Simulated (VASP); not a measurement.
VASP runs on CrO2 (space group P4_2/mnm) share one base input (PBE GGA, plane waves, VASP's PBE PAW potentials (set 64)) and change the settings named in each case.

### INCAR
```
! general
SYSTEM  = CrO2
PREC    = Accurate
ENCUT   = 400
LREAL   = F
LASPH   = T

! electronic loop
EDIFF   = 1E-6   ! SCF stop (eV)
NELM    = 100
ALGO    = Normal   ! blocked Davidson
LMAXMIX = 4

! smearing
ISMEAR  = -1
SIGMA   = 0.1   ! width (eV)

! functional
GGA     = PE   ! PBE

! spin
ISPIN   = 2   ! spin-polarised

! ions
ISIF    = 2   ! forces and stress, cell fixed

! output
LWAVE   = F
LCHARG  = F
LORBIT  = 11   ! lm-projected
```

**KPOINTS**
```
Automatic mesh
0
Gamma
5 5 7
0 0 0
```

### POSCAR
```
CrO2
1.0
  4.4515180000   0.0000000000   0.0000000000
  0.0000000000   4.4515180000   0.0000000000
  0.0000000000   0.0000000000   2.9418630000
Cr O
2 4
Cart
  0.0000000000   0.0000000000   1.4709315000
  2.2257590000   2.2257590000   0.0000000000
  0.8781064407   0.8781064407   0.0000000000
  3.5734115593   3.5734115593   0.0000000000
  1.3476525593   3.1038654407   1.4709315000
  3.1038654407   1.3476525593   1.4709315000
```

POTCAR, in this order: Cr_pv O (PBE.64 set). Program: vasp_std. The INCAR's line for the spin-polarised start is left out here.

```
change                                                                 E(σ→0) (eV/atom)  pressure (GPa)  largest force (eV/Å)  −TS (eV)
---------------------------------------------------------------------  ----------------  --------------  --------------------  --------
base run                                                                        -8.4038           -9.42                 0.117   -0.0565
GGA removed, POTCAR Cr_pv O (LDA.64 set)                                        -9.2533          -25.03                 0.248   -0.0678
KPOINTS 4×4×5 Γ-centred mesh                                                    -8.4017           -9.46                 0.116   -0.0608
LDAU = .TRUE., LDAUJ = 0 0, LDAUL = 2 -1, LDAUTYPE = 2, LDAUU = 4.0 0           -7.3254             ___                   ___       ___
```

**Question.** What belongs in the gaps?

**Answer.** 
- LDAU = .TRUE., LDAUJ = 0 0, LDAUL = 2 -1, LDAUTYPE = 2, LDAUU = 4.0 0, pressure (GPa): -0.11
- LDAU = .TRUE., LDAUJ = 0 0, LDAUL = 2 -1, LDAUTYPE = 2, LDAUU = 4.0 0, largest force (eV/Å): 0.214
- LDAU = .TRUE., LDAUJ = 0 0, LDAUL = 2 -1, LDAUTYPE = 2, LDAUU = 4.0 0, −TS (eV): -0.0340

Energies of different potentials or functionals have different zeros.  The run has a spin-polarised start. The base and +U runs ended ferromagnetic. Other spin orders were not tried in this run. At 400 eV the pressure can carry a Pulay error.

Left out are runs that ran out of time, are held back, or changed the cell or the kind of run, fixed moments of cells without a moment, rows past the twelfth, gaps on odd meshes, pressures of charged cells and columns that move by less than the noise.

The structure comes from a computed database's CrO2 entry (P4_2/mnm); how it stands against other phases isn't given here. The cell was not relaxed at this level, forces remain on its atoms, its lattice was scaled by up to 2.5 %.
